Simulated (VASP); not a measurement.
VASP runs on FeO (space group Fm-3m) share one base input (PBE GGA, plane waves, VASP's PBE PAW potentials (set 64)) and change the settings named in each case.

POSCAR:
```
FeO
1.0
  0.0000000000   2.1156800000   2.1156800000
  2.1156800000   0.0000000000   2.1156800000
  2.1156800000   2.1156800000   0.0000000000
O Fe
1 1
direct
  0.0000000000   0.0000000000   0.0000000000
  0.5000000000   0.5000000000   0.5000000000
```

**KPOINTS**
```
Automatic mesh
0
Gamma
11 11 11
0 0 0
```

INCAR:
```
! general
SYSTEM   =  FeO
PREC     =  Accurate
ENCUT    =  400
LREAL    =  .False.
LASPH    =  .True.

! electronic loop
EDIFF    =  1E-6
NELM     =  100
ALGO     =  Normal
LMAXMIX  =  4

! smearing
ISMEAR   =  0
SIGMA    =  0.2

! functional
GGA      =  PE

! spin
ISPIN    =  2
MAGMOM   =  0.0 4.0

! ions
ISIF     =  2

! output
LWAVE    =  .False.
LCHARG   =  .False.
LORBIT   =  11
```

POTCAR, in this order: O Fe (PBE.64 set). Program: vasp_std.

```tsv
change	E(σ→0) (eV/atom)	pressure (GPa)	moment (μB)	−TS (eV)
base run	-7.4535	5.89	3.99	-0.0268
GGA removed, POTCAR O Fe (LDA.64 set)	-8.2451	-12.41	3.87	-0.0363
KPOINTS 6×6×6 Γ-centred mesh	-7.4476	5.93	3.98	-0.0340
LDAU = .TRUE., LDAUJ = 0 0, LDAUL = -1 2, LDAUTYPE = 2, LDAUU = 0 5.0	-6.2477	…	…	…
```

Task: Some entries are withheld; supply them.

Result: 
- LDAU = .TRUE., LDAUJ = 0 0, LDAUL = -1 2, LDAUTYPE = 2, LDAUU = 0 5.0, pressure (GPa): 4.80
- LDAU = .TRUE., LDAUJ = 0 0, LDAUL = -1 2, LDAUTYPE = 2, LDAUU = 0 5.0, moment (μB): 4.00
- LDAU = .TRUE., LDAUJ = 0 0, LDAUL = -1 2, LDAUTYPE = 2, LDAUU = 0 5.0, −TS (eV): -0.0238

Energies of different potentials or functionals have different zeros.  With one Fe per cell all runs are ferromagnetic, whereas FeO's ground state is antiferromagnetic. Cubic symmetry was kept, also with the U, where the nonzero −TS shows partly filled levels. A lower, insulating state with broken symmetry was not sought. At 400 eV the pressure can carry a Pulay error.

Left out are runs that ran out of time, are held back, or changed the cell or the kind of run, fixed moments of cells without a moment, rows past the twelfth, gaps on odd meshes, pressures of charged cells and columns that move by less than the noise.

The structure was generated: FeO was put into an ordered model structure, which need not be its known phase. The cell was not relaxed at this level.
